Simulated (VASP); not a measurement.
The cell holds one LiH (rock salt) (100) slab, with vacuum along c, ions free to move until forces fall under 0.03 eV/Å, no reconstruction beyond this cell, dipole correction on. Ionisation potential and electron affinity count from the cell's own band edges, surface states included.

Consider the following.

```
CELL_PARAMETERS angstrom
      2.82727     0.00000     0.00000
      0.00000     2.82727     0.00000
      0.00000     0.00000    26.69500
ATOMIC_POSITIONS crystal
  Li 0.00000 0.50000 0.31403
  Li 0.50000 0.00000 0.38744
  Li 0.00000 0.50000 0.46252
  Li 0.50000 0.00000 0.53748
  Li 0.00000 0.50000 0.61256
  Li 0.50000 0.00000 0.68597
  H  0.00000 0.50000 0.38747
  H  0.50000 0.00000 0.31197
  H  0.00000 0.50000 0.53745
  H  0.50000 0.00000 0.46255
  H  0.00000 0.50000 0.68803
  H  0.50000 0.00000 0.61253
```

Computed with PBE GGA, VASP's PBE PAW potentials (set 64) (plane waves; VASP). Numerical set-up: 450 eV cut-off, 7×7×1 Γ-centred mesh, Gaussian smearing of 0.050 eV, potentials Li_sv H.

Slab and bulk use different k-meshes, so the surface energy is good to a few per cent at best.

Problem. Predict its surface energy, ionisation potential, electron affinity.

Solution. 
- surface energy = 0.32 J/m²
- ionisation potential = 4.43 eV
- electron affinity = 1.77 eV

The cell is a thin slab with vacuum, built from LiH (rock salt): (100) face.
